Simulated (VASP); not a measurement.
A VASP calculation is set up with these files.

**INCAR**
```
SYSTEM = Tb
PREC = Accurate
ENCUT = 400
EDIFF = 1E-6
NELM = 100
ALGO = Normal
LREAL = .FALSE.
LASPH = .TRUE.
ISMEAR = 1
SIGMA = 0.1
GGA = PE
LMAXMIX = 6
LWAVE = .FALSE.
LCHARG = .FALSE.
ISIF = 2
IBRION = 2
NSW = 40
EDIFFG = 0.01
```

**KPOINTS**
```
Automatic mesh
0
Gamma
9 9 5
0 0 0
```

### POSCAR
```
Tb
1
    1.8000000000    -3.1176910000     0.0000000000
    1.8000000000     3.1176910000     0.0000000000
    0.0000000000     0.0000000000     5.6900000000
Tb
2
Direct
  0.3586475784   0.7080190882   0.2500000000
  0.6666670000   0.3333330000   0.7500000000
```

POTCAR, in this order: Tb_3 (PBE.64 set). Program: vasp_std.

Output of the run:

### standard output
```
 POSCAR found type information on POSCAR Tb
 POSCAR found :  1 types and       2 ions
 Reading from existing POTCAR
 Reading from existing POTCAR
 LDA part: xc-table for (Slater+PW92), standard interpolation
 POSCAR, INCAR and KPOINTS ok, starting setup
 WAVECAR not read
 entering main loop
       N       E                     dE             d eps       ncg     rms          rms(c)
DAV:   1     0.367401561138E+02    0.36740E+02   -0.78766E+03  3206   0.102E+03
DAV:   2    -0.720966702272E+01   -0.43950E+02   -0.42956E+02  3503   0.227E+02
DAV:   3    -0.905306072465E+01   -0.18434E+01   -0.17030E+01  4436   0.282E+01
DAV:   4    -0.909292132027E+01   -0.39861E-01   -0.39401E-01  3663   0.415E+00
DAV:   5    -0.909398269908E+01   -0.10614E-02   -0.10606E-02  4563   0.543E-01    0.232E+01
DAV:   6    -0.909651985479E+01   -0.25372E-02   -0.20955E-02  3879   0.122E+00    0.139E+01
DAV:   7    -0.910549225703E+01   -0.89724E-02   -0.38579E-02  3849   0.167E+00    0.222E-01
DAV:   8    -0.910518285288E+01    0.30940E-03   -0.21083E-03  3758   0.373E-01    0.592E-02
DAV:   9    -0.910518945385E+01   -0.66010E-05   -0.20303E-04  3913   0.112E-01    0.315E-02
DAV:  10    -0.910518328886E+01    0.61650E-05   -0.31566E-05  3823   0.416E-02    0.396E-02
DAV:  11    -0.910518424915E+01   -0.96029E-06   -0.43364E-06  3623   0.157E-02
   1 F= -.91051842E+01 E0= -.91058967E+01  d E =-.910518E+01
 curvature:   0.00 expect dE= 0.000E+00 dE for cont linesearch  0.000E+00
 trial: gam= 0.00000 g(F)=  0.354E-02 g(S)=  0.000E+00 ort = 0.000E+00 (trialstep = 0.100E+01)
 search vector abs. value=  0.354E-02
 bond charge predicted
       N       E                     dE             d eps       ncg     rms          rms(c)
DAV:   1    -0.910608916791E+01   -0.90588E-03   -0.29514E-01  3208   0.522E+00    0.163E-01
DAV:   2    -0.910849892768E+01   -0.24098E-02   -0.24554E-02  3698   0.133E+00    0.569E-02
DAV:   3    -0.910850030241E+01   -0.13747E-05   -0.19727E-04  4148   0.125E-01    0.447E-02
DAV:   4    -0.910849676229E+01    0.35401E-05   -0.97611E-06  3890   0.263E-02    0.285E-02
DAV:   5    -0.910849582343E+01    0.93886E-06   -0.95717E-06  3538   0.270E-02
   2 F= -.91084958E+01 E0= -.91093924E+01  d E =-.331157E-02
 ZBRENT: can't locate minimum, use default step
 trial-energy change:   -0.003312  1 .order   -0.003314   -0.003544   -0.003084
 step:   4.0000(harm=  7.6947)  dis= 0.03375  next Energy=    -9.118821 (dE=-0.136E-01)
 bond charge predicted
       N       E                     dE             d eps       ncg     rms          rms(c)
DAV:   1    -0.909383500589E+01    0.14662E-01   -0.26562E+00  3208   0.157E+01    0.491E-01
DAV:   2    -0.911552201471E+01   -0.21687E-01   -0.22108E-01  3713   0.400E+00    0.159E-01
DAV:   3    -0.911553457112E+01   -0.12556E-04   -0.17783E-03  4133   0.375E-01    0.126E-01
DAV:   4    -0.911550442230E+01    0.30149E-04   -0.84068E-05  3905   0.767E-02    0.824E-02
DAV:   5    -0.911549490673E+01    0.95156E-05   -0.79951E-05  3518   0.779E-02    0.556E-03
DAV:   6    -0.911549509068E+01   -0.18394E-06   -0.49973E-06  3688   0.208E-02
   3 F= -.91154951E+01 E0= -.91168730E+01  d E =-.103108E-01
 curvature:  -2.68 expect dE=-0.185E-02 dE for cont linesearch -0.185E-02
 trial: gam=-0.24616 g(F)=  0.693E-03 g(S)=  0.000E+00 ort = 0.157E-02 (trialstep = 0.160E+01)
 search vector abs. value=  0.137E-03
 reached required accuracy - stopping structural energy minimisation
```

File OUTCAR:
```
------------------------ aborting loop because EDIFF is reached ----------------------------------------
  FORCE on cell =-STRESS in cart. coord.  units (eV):
  Direction    XX          YY          ZZ          XY          YZ          ZX
  --------------------------------------------------------------------------------------
  Total        0.1932559      0.1360619      0.1050696      0.0752071      0.0000000      0.0000000
  in kB        4.8483683      3.4134959      2.6359650      1.8867820      0.0000000      0.0000000
  external PRESSURE =       3.6326097 kB  Pullay stress =       0.0000000 kB
  volume of cell :       63.86
      direct lattice vectors                 reciprocal lattice vectors
     1.800000000 -3.117691000  0.000000000     0.277777778 -0.160375098  0.000000000
     1.800000000  3.117691000  0.000000000     0.277777778  0.160375098  0.000000000
     0.000000000  0.000000000  5.690000000     0.000000000  0.000000000  0.175746924
 POSITION                                       TOTAL-FORCE (eV/Angst)
 -----------------------------------------------------------------------------------
      1.88625      1.07411      1.42250        -0.078896     -0.030954     -0.000000
      1.83375     -1.02411      4.26750         0.078896      0.030954      0.000000
 -----------------------------------------------------------------------------------
    total drift:                                0.000000      0.000002     -0.000000
  FREE ENERGIE OF THE ION-ELECTRON SYSTEM (eV)
  ---------------------------------------------------
  free  energy   TOTEN  =        -9.1154950907 eV

  energy  without entropy=       -9.1196288764  energy(sigma->0) =       -9.11687302

 reached required accuracy - stopping structural energy minimisation
```
(Selected blocks of OUTCAR.)

Read the log: what went wrong, and how is it fixed?

The cause: EDIFFG is positive, so the stop tests the energy change and not the forces. The run ends without an error. Against the sound run, the energy per atom (σ→0) rises by 0.001 eV/atom; the pressure is nearly the same; the largest force rises by 0.079 eV/Å. To mend it, set EDIFFG = -0.01.

The mended run (PBE GGA, plane waves, VASP's PBE PAW potentials (set 64)) converges, and its OSZICAR ends with
```
   5 F= -.91178676E+01 E0= -.91194472E+01  d E =-.126834E-01
```

The compound is Tb in the hcp structure. In the starting cell atoms are displaced from their ideal sites. The 4f electrons are frozen in the core of the lanthanide potential, so 4f levels, which can set the real gap, and their magnetism are missing.
